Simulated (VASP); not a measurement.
# B2O3 (I4_132) in VASP: further runs

The runs below take B2O3 through single point, relaxation of cell and atoms, with PBE.

Program: VASP 6.6.1. These are calculated values, not measurements. Logs are shortened: lines on timing, memory, paths and dates and some standing lists are left out, and cuts for length are marked.

## Step 1: The structure

Symmetry: I4_132, No. 214, cubic system. The conventional cell has a = 7.673 Å, b = 7.673 Å, c = 7.673 Å, α = 90.00°, β = 90.00°, γ = 90.00°. Around B (site symmetry 32) lie 3 O at 1.36 Å. Around O (site symmetry 222) lie 2 B at 1.36 Å.

The cell was built by a generator and needn't be a form met in nature.

## Step 2: Single point, PBE

Contents of INCAR:

```
PREC = Accurate ; ENCUT = 520
EDIFF = 1E-7 ; ISMEAR = 0
SIGMA = 0.02 ; LREAL = False
LASPH = True ; NELM = 100
ALGO = Normal ; ISIF = 2
LWAVE = False ; LCHARG = False
GGA = PE ; NBANDS = 35
```

Contents of KPOINTS:

```
Automatic mesh
0
Gamma
  4 4 4
```

Contents of POSCAR:

```
B2O3
1.0
   -3.8365873288      3.8365873288      3.8365873288
    3.8365873288     -3.8365873288      3.8365873288
    3.8365873288      3.8365873288     -3.8365873288
B O
4 6
Direct
    0.7500000000      0.7500000000      0.7500000000
    0.5000000000      0.0000000000      0.7500000000
    0.0000000000      0.7500000000      0.5000000000
    0.7500000000      0.5000000000      0.0000000000
    0.6250000000      0.8750000000      0.7500000000
    0.8750000000      0.7500000000      0.6250000000
    0.7500000000      0.6250000000      0.8750000000
    0.2500000000      0.8750000000      0.6250000000
    0.6250000000      0.2500000000      0.8750000000
    0.8750000000      0.6250000000      0.2500000000
```

Potentials or basis: VASP PAW PBE potentials, release 64 (B, O).

Launch:

```console
$ cat potpaw_PBE.64/B/POTCAR potpaw_PBE.64/O/POTCAR > POTCAR
$ mpirun -np 1 vasp_std > vasp.out
```

OUTCAR:

```text
PREC = Accurate
   ENCUT = 520
   EDIFF = 1E-7
   ISMEAR = 0
   LREAL = False
   LASPH = True
   NELM = 100
   ISIF = 2
   GGA = PE

 ion  position               nearest neighbor table
   1  0.750  0.750  0.750-   5 1.36   6 1.36   7 1.36
   2  0.500  0.000  0.750-   5 1.36   8 1.36   9 1.36
   3  0.000  0.750  0.500-   6 1.36   8 1.36  10 1.36
   4  0.750  0.500  0.000-   7 1.36   9 1.36  10 1.36
   5  0.625  0.875  0.750-   1 1.36   2 1.36
   6  0.875  0.750  0.625-   1 1.36   3 1.36
   7  0.750  0.625  0.875-   1 1.36   4 1.36
   8  0.250  0.875  0.625-   2 1.36   3 1.36
   9  0.625  0.250  0.875-   2 1.36   4 1.36
  10  0.875  0.625  0.250-   3 1.36   4 1.36

  LATTYP: Found a body centered cubic cell.
 ALAT       =     7.6731746576

  Lattice vectors:

 A1 = (  -3.8365873288,   3.8365873288,   3.8365873288)
 A2 = (   3.8365873288,  -3.8365873288,   3.8365873288)
 A3 = (   3.8365873288,   3.8365873288,  -3.8365873288)

Analysis of symmetry for initial positions (statically):
=====================================================================
 Subroutine PRICEL returns:
 Original cell was already a primitive cell.

 Routine SETGRP: Setting up the symmetry group for a
 body centered cubic supercell.

 Subroutine GETGRP returns: Found 24 space group operations
 (whereof  3 operations were pure point group operations)
 out of a pool of 48 trial point group operations.

The static configuration has the point symmetry C_3 .
 The point group associated with its full space group is O   .

Analysis of symmetry for dynamics (positions and initial velocities):
=====================================================================
 Subroutine PRICEL returns:
 Original cell was already a primitive cell.

 Routine SETGRP: Setting up the symmetry group for a
 body centered cubic supercell.

 Subroutine GETGRP returns: Found 24 space group operations
 (whereof  3 operations were pure point group operations)
 out of a pool of 48 trial point group operations.

The dynamic configuration has the point symmetry C_3 .
 The point group associated with its full space group is O   .

 Subroutine INISYM returns: Found 24 space group operations
 (whereof  3 operations are pure point group operations),
 and found     1 'primitive' translations

----------------------------------------------------------------------------------------

                                     Primitive cell

  volume of cell :     225.8891

  direct lattice vectors                    reciprocal lattice vectors
    -3.836587329  3.836587329  3.836587329     0.000000000  0.130324155  0.130324155
     3.836587329 -3.836587329  3.836587329     0.130324155  0.000000000  0.130324155
     3.836587329  3.836587329 -3.836587329     0.130324155  0.130324155  0.000000000

  length of vectors
     6.645164181  6.645164181  6.645164181     0.184306187  0.184306187  0.184306187

  position of ions in fractional coordinates (direct lattice)
     0.750000000  0.750000000  0.750000000
     0.500000000  0.000000000  0.750000000
     0.000000000  0.750000000  0.500000000
     0.750000000  0.500000000  0.000000000
     0.625000000  0.875000000  0.750000000
     0.875000000  0.750000000  0.625000000
     0.750000000  0.625000000  0.875000000
     0.250000000  0.875000000  0.625000000
     0.625000000  0.250000000  0.875000000
     0.875000000  0.625000000  0.250000000

  ion indices of the primitive-cell ions
   primitive index   ion index
                 1           1
                 2           2
                 3           3
                 4           4
                 5           5
                 6           6
                 7           7
                 8           8
                 9           9
                10          10

----------------------------------------------------------------------------------------

 KPOINTS: Automatic mesh

Automatic generation of k-mesh.
 Grid dimensions read from file:
 generate k-points for:    4    4    4

 Generating k-lattice:

  Cartesian coordinates                     Fractional coordinates (reciprocal lattice)
     0.000000000  0.032581039  0.032581039     0.250000000  0.000000000  0.000000000
     0.032581039  0.000000000  0.032581039     0.000000000  0.250000000  0.000000000
     0.032581039  0.032581039  0.000000000     0.000000000  0.000000000  0.250000000

  Length of vectors
     0.046076547  0.046076547  0.046076547

  Shift w.r.t. Gamma in fractional coordinates (k-lattice)
     0.000000000  0.000000000  0.000000000

 Subroutine IBZKPT returns following result:
 ===========================================

 Found      8 irreducible k-points:

 Following reciprocal coordinates:
            Coordinates               Weight
  0.000000  0.000000  0.000000      1.000000
  0.250000  0.000000  0.000000     12.000000
  0.500000  0.000000  0.000000      6.000000
  0.250000  0.250000  0.000000     24.000000
  0.250000  0.250000  0.250000      2.000000
 -0.250000  0.250000  0.250000      6.000000
  0.500000  0.500000  0.250000     12.000000
  0.500000  0.500000  0.500000      1.000000
   k-points           NKPTS =      8   k-points in BZ     NKDIM =      8   number of bands    NBANDS=     35
   number of dos      NEDOS =    301   number of ions     NIONS =     10
   total plane-waves  NPLWV = 125000
   dimension x,y,z NGX =    50 NGY =   50 NGZ =   50
   dimension x,y,z NGXF=   100 NGYF=  100 NGZF=  100
   ions per type =               4   6
   NGX,Y,Z   is equivalent  to a cutoff of  12.51, 12.51, 12.51 a.u.
   NGXF,Y,Z  is equivalent  to a cutoff of  25.02, 25.02, 25.02 a.u.
 SYSTEM =  unknown system
   PREC   = accura    normal or accurate (medium, high low for compatibility)
   ISTART =      0    job   : 0-new  1-cont  2-samecut
   ICHARG =      2    charge: 1-file 2-atom 10-const
   ISPIN  =      1    spin polarized calculation?
   LNONCOLLINEAR =      F non collinear calculations
   LSORBIT =      F    spin-orbit coupling
   LASPH  =      T    aspherical Exc in radial PAW
   ENCUT  =  520.0 eV  38.22 Ry    6.18 a.u.  12.36 12.36 12.36*2*pi/ulx,y,z
   NELM   =    100;   NELMIN=  2; NELMDL= -5     # of ELM steps
   EDIFF  = 0.1E-06   stopping-criterion for ELM
   LREAL  =      F    real-space projection
   EDIFFG = 0.1E-05   stopping-criterion for IOM
   NSW    =      0    number of steps for IOM
   IBRION =     -1    ionic relax: 0-MD 1-quasi-New 2-CG
   NFREE  =      0    steps in history (QN), initial steepest desc. (CG)
   ISIF   =      2    stress and relaxation
   ISYM   =      2    0-nonsym 1-usesym 2-fastsym
   POTIM  = 0.5000    time-step for ionic-motion
   TEBEG  =    0.0;   TEEND  =   0.0 temperature during run
   PSTRESS=    0.0 pullay stress
   NELECT =      48.0000    total number of electrons
   NUPDOWN=      -1.0000    fix difference up-down
   EMIN   =  10.00;   EMAX   =-10.00  energy-range for DOS
   EFERMI =   0.00;   METHOD = LEGACY
   ISMEAR =     0;   SIGMA  =   0.02  broadening in eV -4-tet -1-fermi 0-gaus
   EFERMI_NEDOS =   21; number of points for ismear=-14 and -15
   IALGO  =     38    algorithm
   IMIX   =      4    mixing-type and parameters
     AMIX     =   0.40;   BMIX     =  1.00
     AMIX_MAG =   1.60;   BMIX_MAG =  1.00
  volume/ion in A,a.u.               =      22.59       152.44
  Fermi-wavevector in a.u.,A,eV,Ry     =   0.976915  1.846102 12.984899  0.954363
  Thomas-Fermi vector in A             =   2.107571
   LORBIT       =      0    0 simple, 1 ext, 2 COOP (PROOUT), +10 PAW based schemes
   GGA     = PE    functional components
   LHFCALC =     F    Hartree Fock is set to
   AEXX    =    0.0000 exact exchange contribution
   IVDW    =     0    specifies the selected vdW correction
   LEPSILON=     F    determine dielectric tensor
   LRPA    =     F    only Hartree local field effects (RPA)
 non-spin polarized calculation
 Gauss-broadening in eV      SIGMA  =   0.02
  energy-cutoff  :      520.00
  volume of cell :      225.89
 maximum number of plane-waves:      6108
 NGX is ok and might be reduce to    50
   NGX = 25   NGY = 25   NGZ = 25

 number of electron      47.9999978 magnetization

 Free energy of the ion-electron system (eV)
  ---------------------------------------------------
  ext. energy  EPLUGINS =         0.00000000
  ---------------------------------------------------
  free energy    TOTEN  =       -79.70766624 eV

  energy without entropy =      -79.70766624  energy(sigma->0) =      -79.70766624

 E-fermi :  -3.9479     XC(G=0):  -5.4299

 val. band max:       -4.0635595680   @ k =   0.2500   0.2500   0.0000
 cond. band min:       1.4094879655   @ k =   0.0000   0.0000   0.0000
 fundamental gap:      5.4730475335
 Fermi energy:        -3.9479050429

 k-point     1 :       0.0000    0.0000    0.0000
  band No.  band energies     occupation
      1     -23.8960      2.00000
      2     -22.6976      2.00000
      3     -22.6976      2.00000
      4     -22.6976      2.00000
      5     -21.9268      2.00000
      6     -21.9268      2.00000
[... 27 lines left out ...]
     34       6.5271      0.00000
     35       7.0286      0.00000

 k-point     2 :       0.2500    0.0000    0.0000
  band No.  band energies     occupation
      1     -23.8204      2.00000
      2     -23.0970      2.00000
      3     -22.7006      2.00000
      4     -22.3676      2.00000
      5     -21.9231      2.00000
      6     -21.9191      2.00000
[... 27 lines left out ...]
     34       6.3808      0.00000
     35       6.8637      0.00000
[... 188 lines left out ...]
     34       6.0559      0.00000
     35       6.5229      0.00000

 k-point     8 :       0.5000    0.5000    0.5000
  band No.  band energies     occupation
      1     -23.3470      2.00000
      2     -23.3470      2.00000
      3     -23.3470      2.00000
      4     -21.9121      2.00000
      5     -21.9121      2.00000
      6     -21.9121      2.00000
[... 27 lines left out ...]
     34       5.6450      0.00000
     35       6.7767      0.00000

------------------------ aborting loop because EDIFF is reached ----------------------------------------

  FORCE on cell =-STRESS in cart. coord.  units (eV):
  Direction    XX          YY          ZZ          XY          YZ          ZX
  --------------------------------------------------------------------------------------
  -------------------------------------------------------------------------------------
  Total       -0.0218903     -0.0218903     -0.0218903      0.0000000     -0.0000000      0.0000000
  in kB       -0.1552626     -0.1552626     -0.1552626      0.0000000     -0.0000000      0.0000000
  external PRESSURE =      -0.1552626 kB  Pullay stress =       0.0000000 kB

 VOLUME and BASIS-vectors are now :
 -----------------------------------------------------------------------------
  energy-cutoff  :      520.00
  volume of cell :      225.89
      direct lattice vectors                 reciprocal lattice vectors
    -3.836587329  3.836587329  3.836587329     0.000000000  0.130324155  0.130324155
     3.836587329 -3.836587329  3.836587329     0.130324155  0.000000000  0.130324155
     3.836587329  3.836587329 -3.836587329     0.130324155  0.130324155  0.000000000

 POSITION                                       TOTAL-FORCE (eV/Angst)
 -----------------------------------------------------------------------------------
      2.87744      2.87744      2.87744        -0.000000      0.000000     -0.000000
      0.95915      4.79573     -0.95915        -0.000000     -0.000000      0.000000
      4.79573     -0.95915      0.95915        -0.000000      0.000000     -0.000000
     -0.95915      0.95915      4.79573        -0.000000     -0.000000      0.000000
      3.83659      1.91829      2.87744         0.000000      0.000000      0.000000
      1.91829      2.87744      3.83659         0.000000      0.000000      0.000000
      2.87744      3.83659      1.91829         0.000000      0.000000     -0.000000
      4.79573      0.00000      1.91829         0.000000      0.000000      0.000000
      1.91829      4.79573      0.00000        -0.000000      0.000000      0.000000
     -0.00000      1.91829      4.79573         0.000000      0.000000      0.000000
 -----------------------------------------------------------------------------------
    total drift:                               -0.000000      0.000000      0.000000

  FREE ENERGIE OF THE ION-ELECTRON SYSTEM (eV)
  ---------------------------------------------------
  free  energy   TOTEN  =       -79.7076662430 eV

  energy  without entropy=      -79.7076662430  energy(sigma->0) =      -79.70766624
```

It took 50 s on 1 thread of Intel Xeon 6975P-C (Granite Rapids), shared host; peak memory 0.34 GiB.

Results:

```yaml
Free_energy: -79.7077 eV
Pressure: 0.0 GPa
Band_gap_on_the_k_mesh: 5.47 eV, indirect (least direct gap 5.78 eV)
```

A k mesh can miss the band edges.

(Continued in part 2 of 2.)
